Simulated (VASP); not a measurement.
ZrPbO$_{3}$ (space group Pm-3m): the band gap from VASP (plane waves, PAW) at several levels of theory. Gaps are without spin-orbit coupling. Each level names its cell: its own relaxed one, PBE's, or the starting one. A gap is the smallest over the k-mesh and a band path; hybrids may have named points in place of the path, and GW has the mesh alone.

```
level              band gap (eV)
-----------------  -------------
PBEsol (own cell)           2.32
r2SCAN (own cell)           2.84
HSE06 (PBE cell)            3.50
```

The cell of the PBEsol (own cell) run:

```yaml
crystal:
  lattice:
    - [4.14416, 0.00000, 0.00000]
    - [0.00000, 4.14416, 0.00000]
    - [0.00000, 0.00000, 4.14416]
  atoms:
    - { symbol: Zr, position: [0.00000, 0.00000, 0.00000] }
    - { symbol: Pb, position: [0.50000, 0.50000, 0.50000] }
    - { symbol: O, position: [0.50000, 0.00000, 0.00000] }
    - { symbol: O, position: [0.00000, 0.50000, 0.00000] }
    - { symbol: O, position: [0.00000, 0.00000, 0.50000] }
```

Only levels that ran to the end are used. Left out are those held back, those with too coarse a band path, GW runs whose mesh misses a band edge, hybrids' fits of cells that aren't cubic and levels without matching references; a question may draw on a part of the rest.

This is the ideal cubic perovskite form of lead zirconate (PbZrO3), known as its high-temperature phase and held here by symmetry. It is unstable at rest: PBEsol gives imaginary phonons at Γ. The low-temperature phase is a distorted, orthorhombic one, whose gap can differ from those above.
